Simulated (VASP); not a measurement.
Calculation: HSE06 screened hybrid, VASP's PBE PAW potentials (set 64) (plane waves; VASP).

A VASP calculation is set up with these files.

**POSCAR**
```
Ga32As31N
11.522210
  1.0000000366   0.0000000000   0.0000000000
  0.0000000000   1.0000000366   0.0000000000
  0.0000000000   0.0000000000   1.0000000366
Ga As N
32 31 1
Cartesian
  0.5010431247   0.0029218729   0.0028078738
  0.7496121249   0.2501509456   0.0019846323
  0.7496312743   0.0019464327   0.2500888801
  0.9999323016   0.0000207583   0.0000216928
  0.2528353741   0.2510815758   0.0029154111
  0.5000715303   0.4997479470   0.0018706243
  0.7488863939   0.7469901337   0.0027763889
  0.2527657906   0.0028622207   0.2510440598
  0.5198043212   0.2701541922   0.2702935501
  0.7295095782   0.4796406772   0.2699421857
  0.5000214524   0.0017341635   0.4996423007
  0.7292108378   0.2697120495   0.4797542443
  0.7489116647   0.0028086818   0.7470497940
  0.9968870171   0.4989096245   0.0027683202
  0.2499603210   0.7500206100   0.0000156774
  0.9978024142   0.2502896613   0.2502210029
  0.2516511374   0.4997087380   0.2499864448
  0.5002369763   0.7480449573   0.2501556595
  0.9969676883   0.0027961916   0.4989204683
  0.2516450561   0.2501271075   0.4996278504
  0.5194690168   0.4797582631   0.4798184221
  0.7495683455   0.7477186279   0.4995961612
  0.2499702364   0.0000534649   0.7499660115
  0.5001917532   0.2503348899   0.7481006756
  0.7495218498   0.4995306604   0.7475832061
  0.9969432026   0.7470857157   0.2510871874
  0.9974809267   0.4995057766   0.4995802123
  0.2526377958   0.7469859689   0.4989301447
  0.9970279011   0.2510717188   0.7471173793
  0.2526126497   0.4990125358   0.7470391593
  0.5010329170   0.7470741743   0.7470215370
  0.9998614650   0.7499100561   0.7499329132
  0.6237399465   0.1314601867   0.1314651484
  0.8684038663   0.3760311420   0.1313571385
  0.8684104117   0.1313406310   0.3760287155
  0.1252399795   0.1256205986   0.1255777570
  0.3812470773   0.3739156352   0.1313105006
  0.6259431524   0.6185296609   0.1313271873
  0.8743221045   0.8745875736   0.1254713761
  0.3811861351   0.1312607173   0.3739034895
  0.8682801273   0.6183847447   0.3736766624
  0.6258042205   0.1311402783   0.6187124780
  0.8682278221   0.3735384587   0.6183597726
  0.8743447492   0.1255126820   0.8746369185
  0.1244500261   0.6244388448   0.1254333514
  0.3755412709   0.8753753003   0.1255174977
  0.1248571410   0.3750084761   0.3749263797
  0.3810048148   0.6187376506   0.3758461166
  0.6249546386   0.8749531750   0.3749354154
  0.1245114834   0.1254877976   0.6244404277
  0.3809950318   0.3759759440   0.6187231485
  0.6235695772   0.6184876733   0.6184514749
  0.8742900847   0.8751999140   0.6243361798
  0.3754988267   0.1256147118   0.8753478869
  0.6249564871   0.3750182525   0.8750270241
  0.8742306285   0.6242882840   0.8751525440
  0.1248266443   0.8749686163   0.3750107775
  0.1250225922   0.6243007350   0.6242806453
  0.3753826734   0.8745511202   0.6244129451
  0.1248640287   0.3749880240   0.8750078209
  0.3754351022   0.6244665991   0.8745975429
  0.6249696257   0.8750057773   0.8750250154
  0.1249387169   0.8749975276   0.8749690730
  0.6243788910   0.3749058984   0.3750925422
```

INCAR:
```
AEXX=0.25
ALGO=Normal
EDIFF=1E-5
ENCUT=400
GGA=PE
HFSCREEN=0.2
ISIF=0
ISMEAR=0
ISPIN=2
ISYM=0
LASPH=.TRUE.
LCHARG=.FALSE.
LHFCALC=.TRUE.
LMAXMIX=4
LORBIT=10
LREAL=Auto
LWAVE=.FALSE.
MAGMOM=64*0.0156
NELECT=259.0
NELM=50
NELMIN=4
NUPDOWN=1
PREC=Normal
PRECFOCK=Fast
SIGMA=0.05
SYSTEM=Ga32As31N
```

### KPOINTS
```
K-points
0
gamma
 1 1 1
```

POTCAR, in this order: Ga As N (PBE.64 set). Program: vasp_gam. Read from the step before: WAVECAR.

Output

OSZICAR:
```
       N       E                     dE             d eps       ncg     rms          rms(c)
DAV:   1    -0.306841601564E+03   -0.30684E+03   -0.21828E+01   648   0.125E+01    0.133E+01
DAV:   2    -0.306968501780E+03   -0.12690E+00   -0.59809E-01   702   0.120E+00    0.883E+00
DAV:   3    -0.306913542474E+03    0.54959E-01   -0.30148E-02   729   0.336E-01    0.517E+00
DAV:   4    -0.306893198686E+03    0.20344E-01   -0.21776E-02   729   0.255E-01    0.292E+00
DAV:   5    -0.306887215032E+03    0.59837E-02   -0.55539E-03   729   0.129E-01    0.164E+00
DAV:   6    -0.306884912021E+03    0.23030E-02   -0.13523E-03   756   0.802E-02    0.910E-01
DAV:   7    -0.306884246913E+03    0.66511E-03   -0.97750E-04   711   0.565E-02    0.499E-01
DAV:   8    -0.306883988053E+03    0.25886E-03   -0.10164E-04   756   0.278E-02    0.273E-01
DAV:   9    -0.306883929666E+03    0.58387E-04   -0.16869E-04   693   0.221E-02    0.145E-01
DAV:  10    -0.306883915254E+03    0.14412E-04   -0.18226E-05   504   0.106E-02    0.794E-02
DAV:  11    -0.306883914071E+03    0.11838E-05   -0.14392E-05   477   0.826E-03
   1 F= -.30688391E+03 E0= -.30688391E+03  d E =-.536134E-07  mag=     1.0000
```

### OUTCAR
```
------------------------ aborting loop because EDIFF is reached ----------------------------------------
  volume of cell :     1529.70
      direct lattice vectors                 reciprocal lattice vectors
    11.522210422  0.000000000  0.000000000     0.086788903  0.000000000  0.000000000
     0.000000000 11.522210422  0.000000000     0.000000000  0.086788903  0.000000000
     0.000000000  0.000000000 11.522210422     0.000000000  0.000000000  0.086788903
  FREE ENERGIE OF THE ION-ELECTRON SYSTEM (eV)
  ---------------------------------------------------
  free  energy   TOTEN  =      -306.8839140706 eV

  energy  without entropy=     -306.8839140170  energy(sigma->0) =     -306.88391404

  exchange ACFDT corr.  =         0.00000000  see jH, gK, PRB 81, 115126

 total charge

# of ion       s       p       d       tot
------------------------------------------
    1        1.119   1.149   0.130   2.398
    2        1.111   1.188   0.136   2.435
    3        1.111   1.188   0.136   2.435
    4        1.113   1.174   0.134   2.422
    5        1.118   1.149   0.130   2.398
    6        1.111   1.188   0.136   2.436
    7        1.119   1.149   0.130   2.397
    8        1.118   1.149   0.130   2.397
    9        1.098   1.063   0.156   2.316
   10        1.098   1.060   0.154   2.313
   11        1.111   1.188   0.136   2.435
   12        1.098   1.061   0.155   2.313
   13        1.118   1.149   0.130   2.398
   14        1.119   1.149   0.130   2.397
   15        1.113   1.175   0.134   2.422
   16        1.111   1.188   0.136   2.435
   17        1.111   1.188   0.136   2.436
   18        1.111   1.188   0.136   2.435
   19        1.118   1.149   0.130   2.397
   20        1.111   1.188   0.136   2.435
   21        1.098   1.061   0.155   2.314
   22        1.111   1.187   0.136   2.435
   23        1.113   1.174   0.134   2.422
   24        1.111   1.188   0.136   2.435
   25        1.111   1.187   0.136   2.435
   26        1.118   1.148   0.130   2.397
   27        1.111   1.187   0.136   2.435
   28        1.118   1.149   0.130   2.398
   29        1.118   1.148   0.130   2.397
   30        1.118   1.149   0.130   2.398
   31        1.118   1.148   0.130   2.397
   32        1.113   1.174   0.134   2.422
   33        1.230   1.608   0.026   2.864
   34        1.230   1.608   0.026   2.864
   35        1.230   1.608   0.026   2.864
   36        1.228   1.621   0.026   2.874
   37        1.230   1.608   0.026   2.864
   38        1.230   1.608   0.026   2.864
   39        1.228   1.621   0.026   2.874
   40        1.230   1.608   0.026   2.864
   41        1.231   1.608   0.026   2.864
   42        1.230   1.608   0.026   2.864
   43        1.231   1.608   0.026   2.864
   44        1.228   1.621   0.026   2.874
   45        1.228   1.621   0.026   2.874
   46        1.228   1.621   0.026   2.874
   47        1.241   1.612   0.025   2.879
   48        1.230   1.608   0.026   2.864
   49        1.241   1.612   0.025   2.878
   50        1.228   1.621   0.026   2.874
   51        1.230   1.608   0.026   2.864
   52        1.230   1.608   0.026   2.864
   53        1.228   1.621   0.026   2.874
   54        1.228   1.621   0.026   2.874
   55        1.241   1.612   0.025   2.879
   56        1.228   1.621   0.026   2.874
   57        1.254   1.583   0.023   2.861
   58        1.228   1.621   0.026   2.874
   59        1.228   1.621   0.026   2.874
   60        1.254   1.583   0.023   2.861
   61        1.228   1.621   0.026   2.874
   62        1.254   1.583   0.023   2.861
   63        1.240   1.619   0.025   2.885
   64        1.313   2.250   0.000   3.564
--------------------------------------------------
tot         75.136  89.183   5.140 169.459

 magnetization (x)

# of ion       s       p       d       tot
------------------------------------------
    1        0.000   0.002   0.000   0.002
    2        0.024   0.003   0.000   0.028
    3        0.024   0.003   0.000   0.027
    4        0.019   0.002   0.000   0.021
    5        0.000   0.002   0.000   0.002
    6        0.025   0.003   0.000   0.028
    7        0.000   0.002   0.000   0.002
    8        0.000   0.002   0.000   0.002
    9        0.001   0.002   0.001   0.004
   10        0.001   0.002   0.001   0.004
   11        0.025   0.003   0.000   0.028
   12        0.001   0.002   0.001   0.004
   13        0.000   0.002   0.000   0.002
   14        0.000   0.002   0.000   0.002
   15        0.019   0.002   0.000   0.021
   16        0.024   0.003   0.000   0.027
   17        0.024   0.003   0.000   0.028
   18        0.024   0.003   0.000   0.027
   19        0.000   0.002   0.000   0.002
   20        0.025   0.003   0.000   0.028
   21        0.001   0.002   0.001   0.004
...
```
(Selected blocks of OUTCAR.)

The cell is charged, with a uniform compensating background. The supercell is sampled at Γ alone, which is coarse: total energies, pressure and levels can be off, energies of defects by several tenths of an eV.

The cell is a supercell with a defect, built from GaAs (zinc blende): N_As, charge -3. N has as many valence electrons as As, so the three added electrons go into states above the host's valence band. The unpaired one is spread over the host's atoms, with almost no moment on N: it sits in a conduction-band-like state, so this is not a charge state of -3 bound at the defect. The cell's shape comes from a PBE relaxation.
